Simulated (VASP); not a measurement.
# SrTiO3 (Pm-3m) in VASP: settings compared, part 2 of 2

VASP 6.6.1. The steps go on from the part before.

**5. Relaxation of cell and atoms, r2SCAN, target pressure 9 GPa, at which the enthalpy is minimised**

INCAR reads:

```
PREC = Accurate ; ENCUT = 600
EDIFF = 1E-6 ; ISMEAR = -1
SIGMA = 0.05 ; LREAL = False
LASPH = True ; NELM = 60
ALGO = Normal ; ISIF = 3
LWAVE = False ; LCHARG = False
METAGGA = R2SCAN ; LMIXTAU = True
IBRION = 2 ; NSW = 40
EDIFFG = -0.005 ; PSTRESS = 90
```

KPOINTS reads:

```
regular mesh
0
Gamma
  9 9 9
```

POSCAR reads:

```
SrTiO3
1.0
    3.9050000000      0.0000000000      0.0000000000
    0.0000000000      3.9050000000      0.0000000000
    0.0000000000      0.0000000000      3.9050000000
O Sr Ti
3 1 1
Direct
    0.5000000000      0.0000000000      0.0000000000
    0.0000000000      0.5000000000      0.0000000000
    0.0000000000      0.0000000000      0.5000000000
    0.5000000000      0.5000000000      0.5000000000
    0.0000000000      0.0000000000      0.0000000000
```

Command:

```bash
$ cat potpaw_PBE.64/O/POTCAR potpaw_PBE.64/Sr_sv/POTCAR potpaw_PBE.64/Ti_sv/POTCAR > POTCAR
$ mpirun -np 1 vasp_std > vasp.out
```

Run time: 6.9 min. Hardware: 1 thread of Intel Xeon Platinum 8488C (Sapphire Rapids), shared host; peak memory 0.25 GiB.

Results (log left out):

| Item | Value |
| --- | --- |
| Free energy | -63.2696 eV |
| Relaxed volume | 11.47 Å³/atom |
| Relaxed cell | a = 3.856 Å, b = 3.856 Å, c = 3.856 Å, α = 90.00°, β = 90.00°, γ = 90.00° |
| Space group after relaxing (to 0.05 Å) | Pm-3m (No. 221) |
| Energy change on relaxing (the enthalpy is what falls) | +13.5 meV/atom |
| Ionic steps | 6 |
| Pressure after relaxing | 9.0 GPa |
| Band gap on the k mesh | 2.40 eV, indirect (least direct gap 2.72 eV) |

The path:
```
step  energy change (eV)  largest force (eV/Å)  pressure (GPa)  volume (Å³)
   1              0.0000                0.0000            1.06        59.55
   2              0.3201                0.0000           21.22        54.61
   3              0.0665                0.0000            8.92        57.35
   4              0.0689                0.0000            9.08        57.31
   5              0.0664                0.0000            8.92        57.35
   6              0.0676                0.0000            8.97        57.33
```

Final structure:
```yaml
crystal:
  lattice:
    - [3.85593, 0.00000, 0.00000]
    - [0.00000, 3.85593, 0.00000]
    - [0.00000, 0.00000, 3.85593]
  atoms:
    - { symbol: O, position: [0.50000, 0.00000, 0.00000] }
    - { symbol: O, position: [0.00000, 0.50000, 0.00000] }
    - { symbol: O, position: [0.00000, 0.00000, 0.50000] }
    - { symbol: Sr, position: [0.50000, 0.50000, 0.50000] }
    - { symbol: Ti, position: [0.00000, 0.00000, 0.00000] }
```

Levels at points of the mesh, in eV from the valence-band top:
```
           k point  band 17  band 18  band 19  band 20  band 21  band 22  band 23  band 24
(0.00, 0.00, 0.00)    -1.24    -0.32    -0.32    -0.32     2.40     2.40     2.40     4.93
```

Caveat: the cell is relaxed towards a set pressure, so the enthalpy falls and the energy may rise; the PAW data sets were made with another functional, which shifts forces and pressure a little; an odd mesh through Γ misses points on the zone boundary, where band edges often lie. r2SCAN opens gaps a little over a GGA but as a rule still falls short of measured ones.

**6. Relaxation of cell and atoms, LDA**

INCAR reads:

```
SYSTEM = SrTiO3
ALGO = Normal
EDIFF = 1E-6
EDIFFG = -0.01
ENCUT = 600
GGA = CA
IBRION = 2
ISIF = 3
ISMEAR = -1
LASPH = .TRUE.
LCHARG = .FALSE.
LREAL = .FALSE.
LWAVE = .FALSE.
NELM = 80
NSW = 60
PREC = Accurate
PSTRESS = 0
SIGMA = 0.05
```

KPOINTS reads:

```
k-points
0
G
  9 9 9
  0 0 0
```

POSCAR is that of step 5.

Potentials or basis: VASP PAW LDA potentials, release 64 (O, Sr_sv, Ti_sv).

Command:

```bash
$ cat potpaw_LDA.64/O/POTCAR potpaw_LDA.64/Sr_sv/POTCAR potpaw_LDA.64/Ti_sv/POTCAR > POTCAR
$ mpirun -np 1 vasp_std > vasp.out
```

Wall time 60 s (1 thread of Intel Xeon 6975P-C (Granite Rapids), shared host); peak memory 0.21 GiB.

It converged, with:

```
Free energy                            : -44.1898 eV
Relaxed volume                         : 11.50 Å³/atom
Relaxed cell                           : a = 3.860 Å, b = 3.860 Å, c = 3.860 Å, α = 90.00°, β = 90.00°, γ = 90.00°
Space group after relaxing (to 0.05 Å) : Pm-3m (No. 221)
Energy gained by relaxing              : 8.6 meV/atom
Ionic steps                            : 3
Pressure after relaxing                : 0.0 GPa
Band gap on the k mesh                 : 1.85 eV, indirect (least direct gap 2.15 eV)
```

The path:
| step | energy change (eV) | largest force (eV/Å) | pressure (GPa) | volume (Å³) |
| --- | --- | --- | --- | --- |
| 1 | 0.0000 | 0.0000 | -6.53 | 59.55 |
| 2 | 0.0051 | 0.0000 | 7.83 | 55.46 |
| 3 | -0.0430 | 0.0000 | -0.04 | 57.51 |

Final structure:
```xyz
5
Lattice="3.8599 0.0000 0.0000 0.0000 3.8599 0.0000 0.0000 0.0000 3.8599" Properties=species:S:1:pos:R:3 pbc="T T T"
O     1.9300    0.0000    0.0000
O     0.0000    1.9300    0.0000
O     0.0000    0.0000    1.9300
Sr    1.9300    1.9300    1.9300
Ti    0.0000    0.0000    0.0000
```

Levels at points of the mesh, in eV from the valence-band top:
```csv
k point,band 18,band 19,band 20,band 21,band 22,band 23
"(0.00, 0.00, 0.00)",-0.29,-0.29,-0.29,1.85,1.85,1.85
```

Caveat: an odd mesh through Γ misses points on the zone boundary, where band edges often lie. Expect the measured gap to be larger: semilocal functionals such as LDA lack the derivative discontinuity.

**7. The runs side by side**

| level | potentials or basis | cell | P gpa | target pressure | gap on the mesh (eV) | pressure (GPa) | relaxed volume (Å³/atom) |
| --- | --- | --- | --- | --- | --- | --- | --- |
| r2SCAN | VASP PAW PBE potentials, release 64 (O, Sr_sv, Ti_sv) | relaxed | 0 | - | 2.31 | 0.0 | 11.98 |
| r2SCAN | VASP PAW PBE potentials, release 64 (O, Sr_sv, Ti_sv) | relaxed to 3 GPa | 3 | 3 GPa | 2.34 | 3.0 | - |
| r2SCAN | VASP PAW PBE potentials, release 64 (O, Sr_sv, Ti_sv) | relaxed to 6 GPa | 6 | 6 GPa | 2.37 | 6.0 | - |
| r2SCAN | VASP PAW PBE potentials, release 64 (O, Sr_sv, Ti_sv) | relaxed to 9 GPa | 9 | 9 GPa | 2.40 | 9.0 | - |
| LDA | VASP PAW LDA potentials, release 64 (O, Sr_sv, Ti_sv) | relaxed | 0 | - | 1.85 | 0.0 | 11.50 |

Alike in all rows: task relaxation of cell and atoms; no spin polarisation; k mesh 9 × 9 × 9; cutoff (eV) 600; smearing fermi-dirac 0.05 eV.

Caveats: an odd mesh through Γ misses points on the zone boundary, where band edges often lie; the PAW data sets were made with another functional, which shifts forces and pressure a little (some runs); the cell is relaxed towards a set pressure, so the enthalpy falls and the energy may rise (some runs).

Absolute energies hang on the potentials; compare differences alone.
